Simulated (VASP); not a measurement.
A convergence study with VASP on Re (hcp): a few settings are varied, all else stays as given below, so the limit is that of these other settings. The cell's lengths are 1 % over those of the tabulated start and one atom is moved, so it is off equilibrium.

```
Re
1.0
    1.39380    -2.41413     0.00000
    1.39380     2.41413     0.00000
    0.00000     0.00000     4.50460
Re
2
Direct
  0.33333   0.66667   0.25000
  0.68841   0.35507   0.75000
```

Computed with LDA (Ceperley-Alder, Perdew-Zunger), VASP's LDA PAW potentials (set 64) (plane waves; VASP). The last row used: ADDGRID = .TRUE., 500 eV cut-off, 17×17×9 Γ-centred mesh, first-order Methfessel-Paxton smearing of 0.10 eV, potentials Re.

| setting | E (eV/atom) | pressure (GPa) | largest force (eV/Å) | plane waves |
|---|---|---|---|---|
| ADDGRID = unset, ENCUT = 200, PREC = Low | -13.6841 | -32.77 | 0.248 | 214 |
| ADDGRID = unset, ENCUT = 200, PREC = Normal | -13.6840 | -32.77 | 0.248 | 214 |
| ADDGRID = .TRUE., ENCUT = 200, PREC = Normal | -13.6840 | -32.77 | 0.248 | 214 |
| ADDGRID = unset, ENCUT = 200, PREC = Accurate | -13.6830 | -32.84 | 0.248 | 214 |
| ADDGRID = .TRUE., ENCUT = 200, PREC = Accurate | -13.6830 | -32.84 | 0.248 | 214 |
| ADDGRID = unset, ENCUT = 300, PREC = Low | -13.6994 | -20.79 | 0.260 | 373 |
| ADDGRID = unset, ENCUT = 300, PREC = Normal | -13.6992 | -20.79 | 0.259 | 373 |
| ADDGRID = .TRUE., ENCUT = 300, PREC = Normal | -13.6992 | -20.79 | 0.259 | 373 |
| ADDGRID = unset, ENCUT = 300, PREC = Accurate | -13.6992 | -20.79 | 0.259 | 373 |
| ADDGRID = .TRUE., ENCUT = 300, PREC = Accurate | -13.6992 | -20.79 | 0.259 | 373 |
| ADDGRID = unset, ENCUT = 400, PREC = Low | … | -19.05 | 0.265 | 568 |
| ADDGRID = unset, ENCUT = 400, PREC = Normal | -13.7126 | -19.05 | 0.264 | 568 |
| ADDGRID = .TRUE., ENCUT = 400, PREC = Normal | -13.7126 | -19.05 | 0.264 | 568 |
| ADDGRID = unset, ENCUT = 400, PREC = Accurate | -13.7126 | -19.05 | 0.264 | 568 |
| ADDGRID = .TRUE., ENCUT = 400, PREC = Accurate | -13.7126 | -19.05 | 0.264 | 568 |
| ADDGRID = unset, ENCUT = 500, PREC = Low | -13.7133 | … | 0.265 | 782 |
| ADDGRID = unset, ENCUT = 500, PREC = Normal | -13.7133 | -19.08 | 0.265 | 782 |
| ADDGRID = .TRUE., ENCUT = 500, PREC = Normal | -13.7133 | -19.08 | 0.265 | 782 |
| ADDGRID = unset, ENCUT = 500, PREC = Accurate | -13.7133 | -19.08 | 0.265 | 782 |
| ADDGRID = .TRUE., ENCUT = 500, PREC = Accurate | -13.7133 | -19.08 | 0.265 | 782 |

Problem. Some entries are withheld; supply them.

Solution. 
- ADDGRID = unset, ENCUT = 500, PREC = Low, pressure (GPa): -19.07
- ADDGRID = unset, ENCUT = 400, PREC = Low, E (eV/atom): -13.7128

Left out are rungs that failed or repeat a setting and relaxations that didn't move; long series are thinned to 24 rows.

The compound is Re in the hcp structure. The cell was not relaxed at this level, it is distorted from the ideal structure.
